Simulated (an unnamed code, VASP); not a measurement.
# MgF2 (1T-MgF2, 1 layer) in two plane-wave programs

Aim: how closely do two programs agree when they are given the same cell, functional and k mesh? Of the first pair: The structure shown is the start of the unnamed-code relaxation below; VASP solves that cell, so the two are compared at the walk's first step.

Method: plane waves, with VASP 6.6.1 beside it; PBE, in the unnamed code.

## (1) Starting point

The cell holds 3 atoms: 2 F and 1 Mg. Cell: a = 3.100 Å, b = 3.100 Å, c = 16.789 Å, α = 90.0°, β = 90.0°, γ = 120.0°. Vacuum lies along c.

## (2) the unnamed code: relaxation, PBE

The unnamed code runs on its default PAW (the set named soft_2) files.

The two programs are compared at the cell with which this relaxation starts, whose forces are those of its first step.

Input file input.yaml:

```yaml
crystal:
  lattice:
    - [3.1, 0.0, 0.0]
    - [-1.55, 2.6846787517, 0.0]
    - [0.0, 0.0, 16.788854382]
  atoms:
    - { symbol: F, position: [0.6666666667, 0.3333333333, 0.446724942] }
    - { symbol: Mg, position: [0.0, 0.0, 0.5] }
    - { symbol: F, position: [0.3333333333, 0.6666666667, 0.553275058] }
kpoints:
  mp_grid: { grid: [12, 12, 1] }
hamiltonian:
  xc: pbe
scf:
  occupations: { method: fermi_dirac, width: 0.05 }
  convergence: { dr2_threshold: 1.0e-08 }
efield:
  axis: 3
  dipole_correction: true
  ramp_position: 0.97
  ramp_width: 0.04
relax:
  f_tol: 0.01
  cell: { fix: [c, alpha, beta] }
output:
  write_potential: true
  write_density: true
  volumetric_format: npy
```

On the command line:

```bash
$ dft run input.yaml --threads 2 --pin off --max-ram 4096MiB --backend cpu --events-out ev --progress --plain --runs-dir out
```

Numbers of over 12 decimals in the logs are rounded to 6 here.

Output:

```text
Warning: relax.cell: scf.convergence.dr2_threshold = 1e-8 eV is looser than the 3e-10 eV advised for a relaxation that steers and ends on the stress (1e-10 eV for each atom of the cell: 3). What an SCF threshold leaves in a stress goes as its square root, and in the free energy as the threshold itself, and one threshold admits the most on a small cell: [figures from the program's tests cut] Set scf.convergence.dr2_threshold to 3e-10 eV or tighter. The threshold is an SCF's pass mark: one that does not reach it within its budget of iterations ends unconverged, or closes short of it on a stop that the run arms, and scf.convergence.dr2_threshold's page says what that costs each kind of run
Engine: dft, aarch64-unknown-linux-gnu
Pseudopotentials: kind: paw
Pseudopotential: F, paw, valence charge 7, recommended cutoff 420 eV (normal), F.paw
Pseudopotential: Mg, paw, valence charge 10, recommended cutoff 420 eV (normal), Mg.paw
Functional definition: PBE
  parameter kappa = 0.804
  parameter beta = 0.066725
  exchange = pbe_x(kappa = kappa, mu = beta*pi^2/3)
  correlation = pbe_c(beta = beta)
Crystal: 3 atoms, lattice volume = 139.725 Å³
Basis set: ecut = 420 eV, 2697 PW (Γ), exchange–correlation on 48×48×240 points (8 copies of the dense FFT grid, shifted against one another)
Bands: 16, of which v1, the nominal top of the filled ones, is band 12 counted from 1 (11 counted from 0)
Symmetry: 6 space group operations
k-points: 19 of 144 (time reversal used)
Non-local potential: F, projectors of the file, l = 0: 2, l = 1: 2, l = 2: 1
Non-local potential: Mg, projectors of the file, l = 0: 3, l = 1: 2, l = 2: 1
PAW form: soft (Blöchl's): semilocal exchange-correlation on the pseudo side does not see the compensation charge
PAW one-centre angular grid: F, 110 points (default); XC on 64 Gauss nodes
PAW one-centre angular grid: Mg, 110 points (default); XC on 64 Gauss nodes
Initial density: superposition of atomic densities (neutral atoms: chi_scale 0, normalization atom), corrected by the library's trained network
Initial wavefunctions: pseudopotential atomic-orbital guess
Functional: x = pbe(κ = 0.804, μ = 0.219515), c = pbe(β = 0.066725)
SCF iter   1: F=—  HF=-3545.214023 eV  |F-HF|=—  |Δ(HF+E_count)|=         —  Δρ=7.62e-4  dr2=1.71e-3  ethr=1.77e-3  p=-0.000 e·Å  D=-3.72e-4 V/Å  ΔV_dip=0.01 eV  dr2_dipole=8.53e-8  V_vac-E_F(+/−)=5.42/5.41 eV  ⟨swp⟩=6.5  Hψ=1782  notcnv=0
efield: sawtooth ramp at fractional position 0.9700 (set: `efield.ramp_position`, or a place that a band, a saddle search or an elastic batch's reference lends), width 0.0400; the density the first Hamiltonian is built on has a dipole p = -0.000 e·Å; the dipole correction subtracts the counter field D = -3.72e-4 V/Å, which shifts the + side's vacuum level by +0.01 eV against the − side's; the planar-averaged density in the ramp window peaks in size at 5.0e-5 e/Å³
preconditioner: auto → none  [insulator: Δε(μ)=7.482 eV  Ē_g=17.707 eV  σ=0.050 eV  W_gap=1.00  n_scr=10 (ndim 8)  ℏωp=12.6 eV  f_vac=0.740  D(μ)=0.00/eV (n_scr^D=0)  ε∞_Penn≈1.5]
SCF iter   2: F=—  HF=-3545.214536 eV  |F-HF|=—  |Δ(HF+E_count)|=   5.13e-4  Δρ=4.25e-4  dr2=2.64e-4  ethr=7.15e-6  p=-0.000 e·Å  D=-1.37e-4 V/Å  ΔV_dip=0.00 eV  dr2_dipole=7.48e-9  V_vac-E_F(+/−)=5.58/5.58 eV  ⟨swp⟩=3.5  Hψ=850  notcnv=0
SCF iter   3: F=—  HF=-3545.214496 eV  |F-HF|=—  |Δ(HF+E_count)|=   3.94e-5  Δρ=2.97e-4  dr2=8.62e-5  ethr=1.10e-6  p=-0.000 e·Å  D=-4.44e-5 V/Å  ΔV_dip=0.00 eV  dr2_dipole=1.13e-9  V_vac-E_F(+/−)=5.68/5.68 eV  ⟨swp⟩=2.0  Hψ=501  notcnv=0
SCF iter   4: F=—  HF=-3545.214500 eV  |F-HF|=—  |Δ(HF+E_count)|=   3.39e-6  Δρ=5.29e-5  dr2=4.22e-6  ethr=3.59e-7  p=-0.000 e·Å  D=-1.59e-5 V/Å  ΔV_dip=0.00 eV  dr2_dipole=1.37e-10  V_vac-E_F(+/−)=5.69/5.69 eV  ⟨swp⟩=2.1  Hψ=460  notcnv=0
SCF iter   5: F=—  HF=-3545.214522 eV  |F-HF|=—  |Δ(HF+E_count)|=   2.29e-5  Δρ=9.24e-6  dr2=6.46e-8  ethr=1.76e-8  p=0.000 e·Å  D=1.40e-6 V/Å  ΔV_dip=-0.00 eV  dr2_dipole=7.24e-13  V_vac-E_F(+/−)=5.71/5.71 eV  ⟨swp⟩=2.0  Hψ=481  notcnv=0
SCF iter   6: F=-3545.214523 eV  HF=-3545.214523 eV  |F-HF|=8.70e-10  |Δ(HF+E_count)|=   8.80e-7  Δρ=1.42e-6  dr2=9.37e-10  ethr=4.17e-11  p=0.000 e·Å  D=2.83e-6 V/Å  ΔV_dip=-0.00 eV  dr2_dipole=3.82e-13  V_vac-E_F(+/−)=5.71/5.71 eV  ⟨swp⟩=9.7  Hψ=1997  notcnv=0
SCF 1 converged in 6 iterations: F = -3545.214523 eV  dr2 = 9.37e-10
  greatest PAW one-centre occupation: 1.000 electrons in one spin orbital (limit 2), on the Mg atom at site 1 (counted from 0), in its partial waves of l = 0
[...]
SCF iter   4: F=—  HF=-3545.241653 eV  |F-HF|=—  |Δ(HF+E_count)|=   1.95e-5  Δρ=9.23e-6  dr2=8.11e-8  ethr=5.80e-9  p=0.000 e·Å  D=1.98e-6 V/Å  ΔV_dip=-0.00 eV  dr2_dipole=4.98e-16  V_vac-E_F(+/−)=5.93/5.93 eV  ⟨swp⟩=2.3  Hψ=444  notcnv=0
SCF iter   5: F=-3545.241653 eV  HF=-3545.241653 eV  |F-HF|=2.14e-9  |Δ(HF+E_count)|=   3.59e-8  Δρ=1.39e-6  dr2=1.40e-9  ethr=4.17e-11  p=0.000 e·Å  D=1.95e-6 V/Å  ΔV_dip=-0.00 eV  dr2_dipole=2.49e-16  V_vac-E_F(+/−)=5.93/5.93 eV  ⟨swp⟩=9.5  Hψ=1956  notcnv=0
SCF 4 converged in 5 iterations: F = -3545.241653 eV  dr2 = 1.40e-9
relax step   4: F+E_penalty+E_count = -3545.24165317 eV  Δ(F+E_penalty+E_count) = +2.620e-4 eV  max|allowed force component| = 2.417e-3 eV/Å  Δτ_max = 0.0005 Å  P = +0.010 GPa  Ω = 140.547 Å³  energy of the carried Pulay correction = -8.657e-4 eV  fix = [c, alpha, beta]  reactions: c -0.025 GPa  (5 SCF iters, accepted)
Initial wavefunctions: pseudopotential atomic-orbital guess (no wavefunctions were taken with the density)
iter 1 solved again at ethr=2.84e-7 eV; its pass at ethr=3.10e-3 eV (dr2=6.82e-5 eV) is discarded
SCF iter   1: F=—  HF=-3545.242498 eV  |F-HF|=—  |Δ(HF+E_count)|=         —  Δρ=3.71e-5  dr2=2.67e-7  ethr=2.84e-7  p=0.000 e·Å  D=1.95e-6 V/Å  ΔV_dip=-0.00 eV  dr2_dipole=2.61e-14  V_vac-E_F(+/−)=5.93/5.93 eV  ⟨swp⟩=4.0  Hψ=2770  notcnv=0
efield: sawtooth ramp at fractional position 0.9700 (set: `efield.ramp_position`, or a place that a band, a saddle search or an elastic batch's reference lends), width 0.0400; the density the first Hamiltonian is built on has a dipole p = 0.000 e·Å; the dipole correction subtracts the counter field D = 1.95e-6 V/Å, which shifts the + side's vacuum level by -0.00 eV against the − side's; the planar-averaged density in the ramp window peaks in size at 1.3e-6 e/Å³
preconditioner: auto → none  [insulator: Δε(μ)=7.439 eV  Ē_g=17.705 eV  σ=0.050 eV  W_gap=1.00  n_scr=10 (ndim 8)  ℏωp=12.5 eV  f_vac=0.737  D(μ)=0.00/eV (n_scr^D=0)  ε∞_Penn≈1.5]
SCF iter   2: F=—  HF=-3545.242539 eV  |F-HF|=—  |Δ(HF+E_count)|=   4.11e-5  Δρ=1.55e-5  dr2=7.42e-8  ethr=1.11e-9  p=0.000 e·Å  D=1.82e-6 V/Å  ΔV_dip=-0.00 eV  dr2_dipole=2.64e-14  V_vac-E_F(+/−)=5.93/5.93 eV  ⟨swp⟩=2.6  Hψ=555  notcnv=0
SCF iter   3: F=—  HF=-3545.242548 eV  |F-HF|=—  |Δ(HF+E_count)|=   9.58e-6  Δρ=7.50e-6  dr2=1.09e-8  ethr=3.09e-10  p=0.000 e·Å  D=1.97e-6 V/Å  ΔV_dip=-0.00 eV  dr2_dipole=9.74e-15  V_vac-E_F(+/−)=5.93/5.93 eV  ⟨swp⟩=2.0  Hψ=418  notcnv=0
iter 4 met the thresholds in force, and the SCF goes on: an eigenvalue changes by 9.43 meV, over its tolerance of 3.16 meV (output.eigenvalues, Limitations)
SCF iter   4: F=-3545.242553 eV  HF=-3545.242553 eV  |F-HF|=9.35e-8  |Δ(HF+E_count)|=   4.28e-6  Δρ=5.50e-7  dr2=1.13e-10  ethr=4.17e-11  p=0.000 e·Å  D=1.90e-6 V/Å  ΔV_dip=-0.00 eV  dr2_dipole=7.69e-16  V_vac-E_F(+/−)=5.93/5.93 eV  ⟨swp⟩=14.1  Hψ=2366  notcnv=0
SCF iter   5: F=-3545.242553 eV  HF=-3545.242553 eV  |F-HF|=4.73e-9  |Δ(HF+E_count)|=   8.88e-8  Δρ=1.05e-7  dr2=5.46e-12  ethr=1.00e-12  p=0.000 e·Å  D=1.93e-6 V/Å  ΔV_dip=-0.00 eV  dr2_dipole=6.19e-15  V_vac-E_F(+/−)=5.93/5.93 eV  ⟨swp⟩=6.3  Hψ=1884  notcnv=0
SCF 5 converged in 5 iterations: F = -3545.242553 eV  dr2 = 5.46e-12
relax step   5: F+E_penalty+E_count = -3545.24255269 eV  Δ(F+E_penalty+E_count) = -8.995e-4 eV  max|allowed force component| = 2.370e-3 eV/Å  Δτ_max = 0.0000 Å  P = +0.024 GPa  Ω = 140.547 Å³  fix = [c, alpha, beta]  reactions: c -0.006 GPa  stress off target by 3.94e-2 GPa on what of the cell is left free  SCF on the basis re-selected at this cell (its energy is not comparable with the rows above)  (5 SCF iters)
basis re-selected at this cell: Δ(F+E_penalty+E_count) = -8.995e-4 eV, ΔP = +0.014 GPa vs the last step (what re-selecting the basis moved, of the pressure what is left beyond the Pulay correction that the steps carried, after the strain that the cell walked since its last selection, with what the two solves' SCF thresholds leave and, on support functions, any second-order correction that the steps lacked; it is no m [...]
WARN: The output density's exchange-correlation potential varies sharply where the density is thin. Do not read a vacuum level from v_tot or v_xc, or from such a field of the output density. On a cell that repeats whose density bears no net charge and no dipole along the vacuum's axis use v_es (v_loc + v_h of the components); under efield.dipole_correction with no amplitude use v_es + v_field, which holds any externa [...]
SCF converged after 5 iterations
an eigenvalue changed by more than its tolerance at an iteration that met the thresholds in force, so the SCF went on 1 time: the last check found none over its tolerance
Free energy (F): -3545.242553 eV
Harris-Foulkes:  -3545.242553 eV  (|F-HF|=4.73e-9)
Internal energy: -3545.242553 eV  (E = F + TS)
E sigma→0 (E₀):  -3545.242553 eV
Fermi energy:    -3.160770 eV
Dipole field:    D = 0.000002 V/Å  (p = 0.000001 e·Å, saw-weighted, corrected)
Work function:   Φ+ = 5.9296 eV   Φ− = 5.9297 eV
Levels:          The Fermi level and band energies are counted from a zero that moves with the ramp; work functions are not
--- Per-component energies (eV) ---
  E_band       = -627.221081
  E_kinetic    = 492.417132
  E_local      = -14547.326819  (includes V_loc(G=0)·N_el)
  E_nonlocal   = 241.636281
  E_hartree    = 6795.127320
  E_xc         = -190.099646
  E_vxc        = -243.890530  (∫ρ·V_xc dr)
  E_paw        = -693.730282  (= ΣΔE_a)
  E_vpaw       = -160.315942  (= ΣTr[D̂ρ^β])
  E_aug_tail   = 0.004185  (compensation charges beyond the density's cutoff)
  E_efield     = 0.000000  (sawtooth field / dipole correction)
  E_vefield    = -0.000007  (∫n·V_field dr)
  E_ewald      = 4356.729277
  E_smearing   = -0.000000  (= −TS)
  E_closure    = 0.000000  (closes the sum)
  Σ components = -3545.242553   (vs F -3545.242553, Δ=0.00e0)
--- Forces (eV/Å), atoms counted from 1 ---
  atom   1  F      0.00000000     0.00000000     0.00236995
  atom   2  Mg     0.00000000    -0.00000000    -0.00000174
  atom   3  F      0.00000000     0.00000000    -0.00236831
  max |Σ_I F_I| component: 9.04e-8 eV/Å
--- Stress (GPa, compression-positive) ---
        0.039357       0.000000       0.000000
        0.000000       0.039357       0.000000
        0.000000       0.000000      -0.006167
  P = ⅓ Tr σ = 0.0242 GPa (0.242 kbar)
--- Band table (eV; the first three rows and the last of 19) ---
  k-point 0: bands = [... 8 lower, -8.0057, -7.3659, -7.3659, -7.2120, 0.4650, 2.0160, 2.7832, 3.8256]
  k-point 1: bands = [... 8 lower, -8.0307, -7.4679, -7.3782, -7.1329, 0.6971, 2.1554, 2.9307, 3.9788]
  k-point 2: bands = [... 8 lower, -8.0970, -7.6775, -7.4123, -7.0212, 1.3307, 2.5681, 3.3715, 4.4283]
  k-point 18: bands = [... 8 lower, -9.1205, -8.0113, -7.2325, -7.2325, 6.5345, 7.1172, 7.1172, 7.3853]
--- Relaxed structure (4 steps of the walk, 4 accepted, 1 SCFs on fresh bases) ---
  F+E_penalty+E_count = -3545.24255269 eV   max|allowed force component| = 2.370e-3 eV/Å   (the final SCF, on the basis selected at the relaxed cell)
  cell:  # Å, volume = 140.5468 Å³
    - [3.109100, 0.0, 0]
    - [-1.554550, 2.692559, 0]
    - [0, 0, 16.788854382]
  atoms:
    - { symbol: F, position: [0.666667, 0.333333, 0.443852] }
    - { symbol: Mg, position: [0, 0, 0.500000] }
    - { symbol: F, position: [0.333333, 0.666667, 0.556148] }
```

The job ended after 7 s (2 threads of Arm Neoverse V2, shared host; peak memory 0.39 GiB).

## (3) VASP: single point, PBE, start cell, pair 1

The same cell, functional, mesh and smearing now go to VASP, with its own data sets.

Lines of VASP's logs that name or quote its potential files are left out.

Input file INCAR:

```
SYSTEM = MgF2
PREC = Accurate
ENCUT = 520
EDIFF = 1E-06
NELM = 120
ISMEAR = -1
SIGMA = 0.05
LREAL = .FALSE.
ALGO = Normal
GGA = PE
NBANDS = 14
LORBIT = 11
LWAVE = .FALSE.
LCHARG = .FALSE.
ISIF = 2
LDIPOL = .TRUE.
IDIPOL = 3
DIPOL = 0.5 0.5 0.5
LVHAR = .TRUE.
LASPH = .TRUE.
GGA_COMPAT = .FALSE.
EFERMI = MIDGAP
NELMDL = -8
```

Input file POSCAR:

```
MgF2
1.0
    3.1000000000      0.0000000000      0.0000000000
   -1.5500000000      2.6846790000      0.0000000000
    0.0000000000      0.0000000000     16.7888540000
F Mg
2 1
Direct
    0.6666666667      0.3333333333      0.4467249522
    0.3333333333      0.6666666667      0.5532750478
    0.0000000000      0.0000000000      0.5000000000
```

Input file KPOINTS:

```
Automatic mesh
0
Gamma
12 12 1
0 0 0
```

Potentials, in the order of the species: F and Mg (PBE family, release 64).

On the command line:

```bash
$ mpirun -np 1 vasp_std
```

Output:

```text
[banner, memory and clock lines left out]
running    1 mpi-ranks, on    1 nodes
 distrk:  each k-point on    1 cores,    1 groups
 distr:  one band on    1 cores,    1 groups

 POSCAR found type information on POSCAR F Mg
 POSCAR found :  2 types and       3 ions
 LDA part: xc-table for (Slater+PW92), standard interpolation
 POSCAR, INCAR and KPOINTS ok, starting setup
 FFT: planning ... GRIDC
 FFT: planning ... GRID_SOFT
 FFT: planning ... GRID
 WAVECAR not read
 entering main loop
       N       E                     dE             d eps       ncg     rms          rms(c)
DAV:   1     0.154002402564E+03    0.15400E+03   -0.63105E+03   556   0.863E+02
DAV:   2     0.132135674982E+00   -0.15387E+03   -0.13536E+03   810   0.224E+02
DAV:   3    -0.166811049341E+02   -0.16813E+02   -0.16664E+02   616   0.893E+01
DAV:   4    -0.168877575804E+02   -0.20665E+00   -0.20654E+00   652   0.117E+01
DAV:   5    -0.168893471609E+02   -0.15896E-02   -0.15894E-02   640   0.984E-01
DAV:   6    -0.168893655029E+02   -0.18342E-04   -0.18342E-04   658   0.112E-01
DAV:   7    -0.168893657655E+02   -0.26253E-06   -0.26257E-06   618   0.123E-02
DAV:   8    -0.168893657717E+02   -0.62009E-08   -0.61325E-08   464   0.202E-03    0.727E+00
DAV:   9    -0.154311626933E+02    0.14582E+01   -0.51734E+00   712   0.187E+01    0.220E+00
DAV:  10    -0.154277579095E+02    0.34048E-02   -0.12561E-01   652   0.194E+00    0.149E+00
DAV:  11    -0.154246338973E+02    0.31240E-02   -0.44436E-02   664   0.237E+00    0.232E-01
DAV:  12    -0.154231044956E+02    0.15294E-02   -0.92894E-03   688   0.737E-01    0.109E-01
DAV:  13    -0.154227391103E+02    0.36539E-03   -0.62411E-04   586   0.200E-01    0.492E-02
DAV:  14    -0.154227194156E+02    0.19695E-04   -0.20449E-04   628   0.112E-01    0.209E-02
DAV:  15    -0.154225854998E+02    0.13392E-03   -0.32026E-04   538   0.106E-01    0.724E-03
DAV:  16    -0.154228414771E+02   -0.25598E-03   -0.20276E-05   568   0.298E-02    0.888E-03
DAV:  17    -0.154231094621E+02   -0.26799E-03   -0.35232E-05   574   0.403E-02    0.469E-03
DAV:  18    -0.154231925464E+02   -0.83084E-04   -0.39359E-06   604   0.128E-02    0.275E-03
DAV:  19    -0.154232243059E+02   -0.31759E-04   -0.15656E-06   470   0.109E-02    0.199E-03
DAV:  20    -0.154232432478E+02   -0.18942E-04   -0.93672E-07   482   0.660E-03    0.431E-04
DAV:  21    -0.154232455637E+02   -0.23159E-05   -0.73776E-08   446   0.195E-03    0.535E-04
DAV:  22    -0.154232462214E+02   -0.65770E-06   -0.34403E-08   410   0.132E-03
   1 F= -.15423246E+02 E0= -.15423246E+02  d E =0.000000E+00
```

(Part 1 of 2 ends here.)

[Lines on the potential files, build, host, timing and source positions are cut from VASP's logs without a mark.]

[Logs are printed without paths, hosts, clocks, repeated set-up lines and the standing remarks that a program may print on its own settings, such as how far it seeks lower states.]

[Hosts, paths, dates, database ids (printed as entryN), source tags and the programs' standing remarks are cut or masked in the printed files.]

[VASP runs that did not converge can be left out without a line of their own.]
